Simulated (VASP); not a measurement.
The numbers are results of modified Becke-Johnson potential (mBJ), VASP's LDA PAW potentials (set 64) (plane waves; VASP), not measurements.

VASP ran on this input.

File KPOINTS:
```
Automatic mesh
0
Gamma
8 8 6
0 0 0
```

### INCAR
```
SYSTEM  =  Ge
PREC  =  Accurate; ENCUT  =  400; LREAL  =  .FALSE.
LASPH  =  .TRUE.
EDIFF  =  1E-6; NELM  =  200; ALGO  =  Normal
LMAXMIX  =  4; LMIXTAU  =  .TRUE.
ISMEAR  =  0; SIGMA  =  0.05
METAGGA  =  MBJ
ISIF  =  0
LWAVE  =  .FALSE.; LCHARG  =  .FALSE.; LORBIT  =  11
```

### POSCAR
```
Ge
1
    4.0578073825     0.0000000000     0.0000000000
    0.0000000000     4.0578073825     0.0000000000
    0.0000000000     0.0000000000     5.5308432514
Ge
4
Direct
  0.0000000000   0.0000000000   0.0000000000
  0.5000000000   0.0000000000   0.2500000000
  0.5000000000   0.5000000000   0.5000000000
  0.0000000000   0.5000000000   0.7500000000
```

**KPOINTS_OPT**
```
k-points along high-symmetry lines
15
Line-mode
Reciprocal
  0.000000   0.000000   0.000000 ! GAMMA
  0.500000   0.500000   0.000000 ! S

  0.000000   0.000000   0.000000 ! GAMMA
  0.000000   0.000000   0.500000 ! Z

  0.000000   0.000000   0.000000 ! GAMMA
  0.500000   0.000000   0.000000 ! X

  0.000000   0.000000   0.000000 ! GAMMA
  0.000000   0.500000   0.000000 ! Y

  0.000000   0.000000   0.000000 ! GAMMA
  0.500000   0.000000   0.500000 ! U

  0.000000   0.000000   0.000000 ! GAMMA
  0.000000   0.500000   0.500000 ! T

  0.500000   0.500000   0.000000 ! S
  0.500000   0.500000   0.500000 ! R

  0.000000   0.000000   0.500000 ! Z
  0.500000   0.500000   0.500000 ! R
```

POTCAR, in this order: Ge_d (LDA.64 set). Program: vasp_std. Read from the step before: WAVECAR.

Output of the run:

File OSZICAR:
```
       N       E                     dE             d eps       ncg     rms          rms(c)
DAV:   1    -0.961070706341E+02   -0.96107E+02   -0.66736E+00  4974   0.333E+01    0.248E+00
DAV:   2    -0.962515209838E+02   -0.14445E+00   -0.29850E+00  3990   0.109E+01    0.205E+00
DAV:   3    -0.953849003574E+02    0.86662E+00   -0.24689E-01  4580   0.408E+00    0.131E+00
DAV:   4    -0.942252474797E+02    0.11597E+01   -0.28359E-01  4063   0.301E+00    0.390E-01
DAV:   5    -0.939545128127E+02    0.27073E+00   -0.24508E-01  4053   0.312E+00    0.210E-01
DAV:   6    -0.937834939582E+02    0.17102E+00   -0.72375E-02  3971   0.118E+00    0.769E-02
DAV:   7    -0.937040303570E+02    0.79464E-01   -0.36643E-03  5260   0.317E-01    0.347E-02
DAV:   8    -0.936804775287E+02    0.23553E-01   -0.25497E-03  4454   0.176E-01    0.179E-02
DAV:   9    -0.936916934686E+02   -0.11216E-01   -0.22924E-04  5046   0.187E-01    0.116E-02
DAV:  10    -0.936772827005E+02    0.14411E-01   -0.19627E-04  4120   0.587E-02    0.834E-03
DAV:  11    -0.936876011601E+02   -0.10318E-01   -0.33816E-05  3202   0.269E-02    0.270E-03
DAV:  12    -0.936869187772E+02    0.68238E-03   -0.10068E-06  2912   0.107E-02    0.194E-03
DAV:  13    -0.936871330630E+02   -0.21429E-03   -0.18881E-06  2969   0.672E-03    0.991E-04
DAV:  14    -0.936881992505E+02   -0.10662E-02   -0.42479E-07  2454   0.478E-03    0.773E-04
DAV:  15    -0.936884396880E+02   -0.24044E-03   -0.12029E-07  2091   0.272E-03    0.669E-04
DAV:  16    -0.936886954069E+02   -0.25572E-03   -0.26393E-08  2045   0.113E-03    0.500E-04
DAV:  17    -0.936890533523E+02   -0.35795E-03   -0.15366E-08  2031   0.140E-03    0.228E-04
DAV:  18    -0.936893184180E+02   -0.26507E-03   -0.74413E-09  2020   0.718E-04    0.558E-05
DAV:  19    -0.936893883519E+02   -0.69934E-04   -0.68220E-09  2025   0.565E-04    0.418E-05
DAV:  20    -0.936893956709E+02   -0.73190E-05   -0.25566E-09  2009   0.380E-04    0.455E-05
DAV:  21    -0.936894167759E+02   -0.21105E-04   -0.11169E-09  2025   0.273E-04    0.377E-05
DAV:  22    -0.936894304450E+02   -0.13669E-04   -0.44200E-10  2017   0.165E-04    0.359E-05
DAV:  23    -0.936894499848E+02   -0.19540E-04   -0.21365E-10  2023   0.108E-04    0.256E-05
DAV:  24    -0.936894810937E+02   -0.31109E-04   -0.10443E-10  2006   0.740E-05    0.739E-06
DAV:  25    -0.936894822509E+02   -0.11572E-05   -0.82214E-11  2019   0.526E-05    0.671E-06
DAV:  26    -0.936894908133E+02   -0.85624E-05   -0.85365E-12  2016   0.366E-05    0.285E-06
DAV:  27    -0.936894883785E+02    0.24348E-05   -0.10671E-11  2016   0.191E-05    0.156E-06
DAV:  28    -0.936894896983E+02   -0.13199E-05   -0.48840E-13  2016   0.128E-05    0.656E-07
DAV:  29    -0.936894894317E+02    0.26661E-06   -0.83973E-13  2016   0.594E-06
   1 F= -.93689489E+02 E0= -.93689489E+02  d E =-.197625E-12
       N       E                     dE             ncg
       N       E                     dE             ncg
```

**OUTCAR**
```
------------------------ aborting loop because EDIFF is reached ----------------------------------------
  volume of cell :       91.07
      direct lattice vectors                 reciprocal lattice vectors
     4.057807383  0.000000000  0.000000000     0.246438509  0.000000000  0.000000000
     0.000000000  4.057807383  0.000000000     0.000000000  0.246438509  0.000000000
     0.000000000  0.000000000  5.530843251     0.000000000  0.000000000  0.180804256
 POSITION                                       TOTAL-FORCE (eV/Angst)
 -----------------------------------------------------------------------------------
      0.00000      0.00000      0.00000        -0.000000     -0.000000      0.000000
      2.02890      0.00000      1.38271         0.000000      0.000000     -0.000000
      2.02890      2.02890      2.76542         0.000000      0.000000      0.000000
      0.00000      2.02890      4.14813         0.000000      0.000000      0.000000
 -----------------------------------------------------------------------------------
    total drift:                                0.000000      0.000000      0.000000
  FREE ENERGIE OF THE ION-ELECTRON SYSTEM (eV)
  ---------------------------------------------------
  free  energy   TOTEN  =       -93.6894894317 eV

  energy  without entropy=      -93.6894894317  energy(sigma->0) =      -93.68948943

     CMBJ =    1.0000

     CMBJA=   -0.0120

     CMBJB=    1.0230

     CMBJE=    0.5000

    CMBJ =    1.2156

 total charge

# of ion       s       p       d       tot
------------------------------------------
    1        1.007   1.253  10.019  12.279
    2        1.007   1.253  10.019  12.279
    3        1.007   1.253  10.019  12.279
    4        1.007   1.253  10.019  12.279
--------------------------------------------------
tot          4.027   5.013  40.077  49.116
```
(Selected blocks of OUTCAR.)

**OUTCAR**
```
 val. band max:        5.2036185118   @ k =   0.0000   0.0000   0.0000

 cond. band min:       5.7069438907   @ k =   0.5000   0.0000   0.5000


 Fermi energy:         5.4257316091

 k-point     1 :       0.0000    0.0000    0.0000
  band No.  band energies     occupation
      1     -20.3052      2.00000
      2     -20.3052      2.00000
      3     -20.2869      2.00000
      4     -20.2766      2.00000
      5     -20.2766      2.00000
      6     -20.2147      2.00000
      7     -20.2136      2.00000
      8     -20.2098      2.00000
      9     -20.2098      2.00000
     10     -20.1050      2.00000
     11     -20.1050      2.00000
     12     -20.0749      2.00000
     13     -20.0749      2.00000
     14     -20.0453      2.00000
     15     -20.0453      2.00000
     16     -20.0316      2.00000
     17     -20.0132      2.00000
     18     -20.0010      2.00000
     19     -19.9977      2.00000
     20     -19.9977      2.00000
     21      -7.5336      2.00000
     22      -3.5360      2.00000
     23      -3.5360      2.00000
     24       1.8719      2.00000
     25       1.8719      2.00000
     26       4.9042      2.00000
     27       4.9042      2.00000
     28       5.2036      2.00000
     29       5.7408      0.00000
     30       6.0705      0.00000
     31       6.0705      0.00000
     32       7.7257      0.00000
     33       7.8871      0.00000

 k-point     2 :       0.1250    0.0000    0.0000
  band No.  band energies     occupation
      1     -20.3131      2.00000
      2     -20.3053      2.00000
      3     -20.2898      2.00000
      4     -20.2812      2.00000
      5     -20.2765      2.00000
      6     -20.2098      2.00000
      7     -20.2081      2.00000
      8     -20.2072      2.00000
      9     -20.1921      2.00000
     10     -20.1082      2.00000
     11     -20.1038      2.00000
     12     -20.0926      2.00000
     13     -20.0749      2.00000
     14     -20.0515      2.00000
     15     -20.0498      2.00000
...
```

mBJ is a potential without an energy functional, so only the levels count.

The compound is Ge in the diamond structure. This is a bulk cell without surfaces, strained as in an epitaxial film: +2 % along both in-plane axes, counted from the relaxed LDA lattice, not the measured one.
